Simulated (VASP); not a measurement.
PdIn (CsCl type): computed properties

Computed with PBE GGA, VASP's PBE PAW potentials (set 64) (plane waves; VASP 6.6.1).

```json
{
  "space_group": "Pm-3m (221)",
  "cell": "a = b = c = 3.306 Å, α = β = γ = 90.00°",
  "volume_per_atom": "18.07 Å³/atom",
  "band gap (over mesh and band path)": "none (metal, semimetal or under 0.01 eV)",
  "hill_bulk_modulus": "1090 kbar",
  "hill_shear_modulus": "8.1 GPa",
  "Poisson's ratio": "0.464",
  "band_gap_with_spin_orbit_coupling": "none (metallic)",
  "density": "10.16 g/cm³",
  "optical Γ-point spectrum": "132 (×3) cm⁻¹",
  "C11": "109 GPa",
  "C12": "109 GPa",
  "C44": "26.8 GPa"
}
```

```
InPd
1.0
    3.30636     0.00000     0.00000
    0.00000     3.30636     0.00000
    0.00000     0.00000     3.30636
In Pd
1 1
Cartesian
  1.65318   1.65318   1.65318
  0.00000   0.00000   0.00000
```

Finite-difference elastic constants of metals are sensitive to mesh and smearing; shear constants can be off by tens of GPa. Here C11 and C12 come out almost equal, so their difference is far smaller than that uncertainty. The near-zero resistance to tetragonal shear, the Hill shear modulus and Poisson's ratio are therefore not reliable. Unless said otherwise, spin-orbit coupling is left out, though it shifts the bands of the heavy elements here.

The compound is PdIn in the CsCl type structure. It was relaxed first, which changed the volume by +5 %. Symmetry was kept, so distortions that lower it aren't found. The electron count is odd and the run is not spin-polarised, which forces a metal.
